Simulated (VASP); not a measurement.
# GaBrClF: screened Coulomb integrals of an active space by constrained RPA

GaBrClF, molecule in box, 4 atoms in the cell. PBE, constrained RPA for the effective Coulomb interaction; PAW potentials F_GW, Ga_d_GW, Cl_GW, Br_GW (PBE set).

Room added around the molecule (Å): 8; Target states: HOMO-1 to LUMO+1; Empty bands asked for: 360; Cutoff of the response function (eV): 80.

## Input

INCAR.step1:
```
SYSTEM = GaBrClF
ENCUT = 490 ; PREC = Accurate
ISMEAR = -1 ; SIGMA = 0.02
LASPH = .TRUE. ; EDIFF = 1E-7
GGA = PE ; ALGO = Normal
NELM = 150 ; LWAVE = .TRUE.
LCHARG = .FALSE.
```

INCAR.step2, as INCAR.step1 but for:
```
- NELM = 150
+ NELM = 40
+ NELMIN = 12
+ NBANDS = 377
+ LOPTICS = .TRUE.
```

INCAR.step3:
```
ENCUT = 490
PREC = Accurate
ISMEAR = -1
SIGMA = 0.02
LASPH = T
GGA = PE
ALGO = CRPA
NBANDS = 380
ENCUTGW = 80
PRECFOCK = Fast
LOCALIZED_BASIS = BLOCH
LWAVE = F
LCHARG = F
NCRPA_BANDS = 16 17 18 19
NTARGET_STATES = 16 17 18 19
```

KPOINTS:
```
k-points
0
Gamma
  1 1 1
```

POSCAR:
```
GaBrClF
1.0
   11.1600000000      0.0000000000      0.0000000000
    0.0000000000      9.9000000000      0.0000000000
    0.0000000000      0.0000000000     10.8400000000
F Ga Cl Br
1 1 1 1
Direct
    0.3584677400      0.4042373800      0.6308579400
    0.4602777800      0.4648939400      0.5233394900
    0.6415322600      0.4105707100      0.5459225100
    0.3924910400      0.5957626200      0.3691420600
```

Commands (each step's output is kept before the next begins):
```
cat potpaw_PBE.64/F_GW/POTCAR potpaw_PBE.64/Ga_d_GW/POTCAR potpaw_PBE.64/Cl_GW/POTCAR potpaw_PBE.64/Br_GW/POTCAR > POTCAR
cp INCAR.step1 INCAR
mpirun -np 4 vasp_std > vasp.out
cp INCAR.step2 INCAR
mpirun -np 4 vasp_std > vasp.out
cp INCAR.step3 INCAR
mpirun -np 4 vasp_std > vasp.out
```

## Result

- Screened Coulomb integral, mean over all pairs of target states (eV): 6.29
- Bare Coulomb integral, mean over all pairs (eV): 7.70
- Screened exchange between different states, mean (eV): 0.29
- Bare exchange between different states, mean (eV): 0.45

Target levels:

| Band | Energy (eV) | Occupation |
|---|---|---|
| 16 | -7.51 | 1.00 |
| 17 | -7.31 | 1.00 |
| 18 | -2.76 | 0.00 |
| 19 | -1.68 | 0.00 |

Screened density-density integrals (eV):

| Band | 16 | 17 | 18 | 19 |
|---|---|---|---|---|
| 16 | 8.06 | 7.21 | 5.73 | 5.66 |
| 17 | 7.21 | 8.15 | 5.72 | 5.45 |
| 18 | 5.73 | 5.72 | 6.12 | 6.08 |
| 19 | 5.66 | 5.45 | 6.08 | 6.56 |

Screened exchange integrals (eV):

| Band | 16 | 17 | 18 | 19 |
|---|---|---|---|---|
| 16 | 8.06 | 0.45 | 0.15 | 0.31 |
| 17 | 0.45 | 8.15 | 0.16 | 0.05 |
| 18 | 0.15 | 0.16 | 6.12 | 0.65 |
| 19 | 0.31 | 0.05 | 0.65 | 6.56 |

Bare density-density integrals (eV):

| Band | 16 | 17 | 18 | 19 |
|---|---|---|---|---|
| 16 | 10.76 | 9.79 | 6.71 | 6.35 |
| 17 | 9.79 | 11.05 | 6.69 | 6.06 |
| 18 | 6.71 | 6.69 | 7.41 | 7.34 |
| 19 | 6.35 | 6.06 | 7.34 | 8.04 |

VASP 6.6.1 took 109 s on 4 cores (Intel Xeon 6975P-C (Granite Rapids)), a shared host.
